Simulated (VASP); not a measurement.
Level of theory: PBE GGA, VASP's PBE PAW potentials (set 64) (plane waves; VASP 6.6.1).

A VASP calculation is set up with these files.

**INCAR**
```
GGA  =  PE
PREC  =  Accurate
LWAVE  =  .FALSE.
LASPH  =  .TRUE.   ! aspherical one-centre terms
LCHARG  =  .FALSE.
ISIF  =  2
SYSTEM  =  Ga2O3
NELM  =  100
LREAL  =  .FALSE.
LMAXMIX  =  4   ! l cut-off of mixed one-centre charges
EDIFF  =  1E-03   ! SCF stop (eV)
ALGO  =  Normal
SIGMA  =  0.272   ! width (eV)
ISMEAR  =  1
ENCUT  =  320   ! plane-wave cut-off (eV)
```

KPOINTS:
```
K-points
0
gamma
  2 2 2
```

POSCAR:
```
Ga2O3
1
    6.0088340000    -1.4911760000     0.0000000000
    6.0088340000     1.4911760000     0.0000000000
   -1.3545070000     0.0000000000     5.5294330000
Ga O
4 6
Direct
  0.3411600000   0.3411600000   0.6852700000
  0.6588400000   0.6588400000   0.3147300000
  0.9095300000   0.9095300000   0.2052100000
  0.0904700000   0.0904700000   0.7947900000
  0.5035300000   0.5035300000   0.7433400000
  0.4964700000   0.4964700000   0.2566600000
  0.8266300000   0.8266300000   0.4367700000
  0.1733700000   0.1733700000   0.5632300000
  0.1645000000   0.1645000000   0.1091500000
  0.8355000000   0.8355000000   0.8908500000
```

POTCAR, in this order: Ga_d O (PBE.64 set). Program: vasp_std.

The run wrote:

### OSZICAR
```
       N       E                     dE             d eps       ncg     rms          rms(c)
DAV:   1     0.992268905919E+03    0.99227E+03   -0.30601E+04   732   0.240E+03
DAV:   2     0.119429384813E+03   -0.87284E+03   -0.83946E+03   688   0.646E+02
DAV:   3    -0.543438472117E+02   -0.17377E+03   -0.16831E+03   704   0.215E+02
DAV:   4    -0.667897311125E+02   -0.12446E+02   -0.12342E+02   784   0.640E+01
DAV:   5    -0.671724701556E+02   -0.38274E+00   -0.38177E+00   760   0.106E+01    0.166E+01
DAV:   6    -0.586796344203E+02    0.84928E+01   -0.27302E+01  1160   0.612E+01    0.546E+00
DAV:   7    -0.587292075968E+02   -0.49573E-01   -0.33533E+00   672   0.912E+00    0.374E+00
DAV:   8    -0.586821003367E+02    0.47107E-01   -0.50476E-01   908   0.851E+00    0.934E-01
DAV:   9    -0.586582960864E+02    0.23804E-01   -0.13334E-01  1024   0.566E+00    0.172E-01
DAV:  10    -0.586596761654E+02   -0.13801E-02   -0.14451E-02   804   0.110E+00    0.108E-01
DAV:  11    -0.586600938361E+02   -0.41767E-03   -0.23428E-03   496   0.667E-01
   1 F= -.58660094E+02 E0= -.58665918E+02  d E =0.174729E-01
```

**OUTCAR**
```
------------------------ aborting loop because EDIFF is reached ----------------------------------------
  FORCE on cell =-STRESS in cart. coord.  units (eV):
  Direction    XX          YY          ZZ          XY          YZ          ZX
  --------------------------------------------------------------------------------------
  Total       -8.4572196     -0.3068838     -5.7931031      0.0000000      0.0000000     -0.0217416
  in kB     -136.7440647     -4.9619785    -93.6681903      0.0000000      0.0000000     -0.3515383
  external PRESSURE =     -78.4580778 kB  Pullay stress =       0.0000000 kB
  volume of cell :       99.09
      direct lattice vectors                 reciprocal lattice vectors
     6.008834000 -1.491176000  0.000000000     0.083210819 -0.335305826  0.020383580
     6.008834000  1.491176000  0.000000000     0.083210819  0.335305826  0.020383580
    -1.354507000  0.000000000  5.529433000     0.000000000  0.000000000  0.180850369
 POSITION                                       TOTAL-FORCE (eV/Angst)
 -----------------------------------------------------------------------------------
      3.17174      0.00000      3.78915         0.079184      0.000000     -0.005309
      7.49142      0.00000      1.74028        -0.079184      0.000000      0.005309
     10.65247      0.00000      1.13469        -0.242532      0.000000     -0.050261
      0.01069      0.00000      4.39474         0.242532      0.000000      0.050261
      5.04440      0.00000      4.11025        -0.421939      0.000000     -0.185400
      5.61876      0.00000      1.41918         0.421939      0.000000      0.185400
      9.34256      0.00000      2.41509        -0.150286      0.000000      0.044014
      1.32060      0.00000      3.11434         0.150286      0.000000     -0.044014
      1.82906      0.00000      0.60354         0.517333      0.000000     -0.017828
      8.83410      0.00000      4.92590        -0.517333      0.000000      0.017828
 -----------------------------------------------------------------------------------
    total drift:                                0.000000     -0.000000      0.000000
  FREE ENERGIE OF THE ION-ELECTRON SYSTEM (eV)
  ---------------------------------------------------
  free  energy   TOTEN  =       -58.6600938361 eV

  energy  without entropy=      -58.6775666945  energy(sigma->0) =      -58.66591812
```
(Selected blocks of OUTCAR.)

At this cut-off the stress carries a Pulay error, which pulls relaxed volumes low. The negative pressure here is no sign of a stretched cell: the cell is smaller than that of β-Ga2O3 at equilibrium.

The structure is a computed database's entry for monoclinic Ga2O3 (C2/m) with its cell scaled; how it stands against other phases isn't given here. The cell was not relaxed at this level. The k-mesh is coarse (spacing up to 1.09 per Å, 2π included), so the numbers may not be converged in it. The run is one of a series of settings (EDIFF = 1E-03, ENCUT = 320, ISMEAR = 1, SIGMA = 0.272, KPOINTS 2×2×2 Γ-centred mesh against the base run), some of them coarse on purpose.
